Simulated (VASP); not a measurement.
VASP runs on Hf2Si (space group I4/mcm) share one base input (LDA (Ceperley-Alder, Perdew-Zunger), plane waves, VASP's LDA PAW potentials (set 64)) and change the settings named in each case.

INCAR:
```
SYSTEM=Hf2Si
PREC=Accurate; ENCUT=300; LREAL=F
LASPH=T
EDIFF=1E-6; NELM=100; ALGO=Normal
LMAXMIX=6
ISMEAR=-1; SIGMA=0.05
ISIF=2
LWAVE=F; LCHARG=F
```

File POSCAR:
```
Hf2Si
1
   -3.2638860000     3.2638860000     2.5737850000
    3.2638860000    -3.2638860000     2.5737850000
    3.2638860000     3.2638860000    -2.5737850000
Hf Si
4 2
Direct
  0.8435100000   0.6564900000   0.5000000000
  0.1564900000   0.3435100000   0.5000000000
  0.6564900000   0.1564900000   0.8129800000
  0.3435100000   0.8435100000   0.1870200000
  0.7500000000   0.7500000000   0.0000000000
  0.2500000000   0.2500000000   0.0000000000
```

File KPOINTS:
```
Automatic mesh
0
Gamma
  6 6 6
0 0 0
```

POTCAR, in this order: Hf_pv Si (LDA.64 set). Program: vasp_std.

The input is changed, and against the base run the energy per atom (σ→0) increases by 0.061 eV/atom; the pressure falls by 0.36 GPa; the largest force rises by 0.060 eV/Å. Name the change that produced these shifts.
(A) GGA = PS, POTCAR Hf_pv Si (PBE.64 set)
(B) GGA_COMPAT = .FALSE., LNONCOLLINEAR = .TRUE., LSORBIT = .TRUE., MAGMOM = 0.0 0.0 0.0 0.0 0.0 0.0 0.0 0.0 0.0 0.0 0.0 0.0 0.0 0.0 0.0 0.0 0.0 0.0, program vasp_ncl
(C) KPOINTS 2×2×2 Γ-centred mesh

C, KPOINTS 2×2×2 Γ-centred mesh

At this cut-off the stress carries a Pulay error, which pulls relaxed volumes low.

The structure comes from a computed database's Hf2Si entry (I4/mcm); how it stands against other phases isn't given here. The cell was not relaxed at this level, and it may have been scaled.
